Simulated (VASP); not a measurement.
```yaml
crystal:
  lattice:
    - [3.70704, 0.00000, 0.00000]
    - [-1.85352, 3.21039, 0.00000]
    - [0.00000, 0.00000, 5.98322]
  atoms:
    - { symbol: Y, position: [0.33333, 0.66667, 0.25000] }
    - { symbol: Y, position: [0.66667, 0.33333, 0.75000] }
```

Computed with PBE GGA, VASP's PBE PAW potentials (set 64) (plane waves; VASP). Settings: 300 eV cut-off, 12×12×7 Γ-centred mesh, first-order Methfessel-Paxton smearing of 0.20 eV, potentials Y_sv.

At this cut-off the stress carries a Pulay error, which pulls relaxed volumes low. The run has a spin-polarised start.

Problem. Predict the cell moment, energy per atom (σ→0), pressure, band gap (on the k-mesh) with the smallest direct gap where there is one.

Solution. 
```
Quantity                                                    Result
------------------------  ----------------------------------------
band gap (on the k-mesh)  none (metal, semimetal or under 0.01 eV)
cell moment                                                0.85 μB
energy per atom (σ→0)                               -6.399 eV/atom
pressure                                                 -2.96 GPa
```

Problem. Give the moment on each site (PAW-sphere projection).

Solution. 
```tsv
site	moment (μB)
Y1	0.24
Y2	0.24
```

Of the total energy, only differences to runs with the same potentials and settings are physical.

The structure is hcp yttrium from a computed database's entry, with the cell scaled to a stretched volume and not relaxed at this level. The run was started and ended ferromagnetic, and no non-magnetic run is compared here. Real yttrium has no ordered moments, so the moment belongs to this stretched cell and level, not to the metal as found.
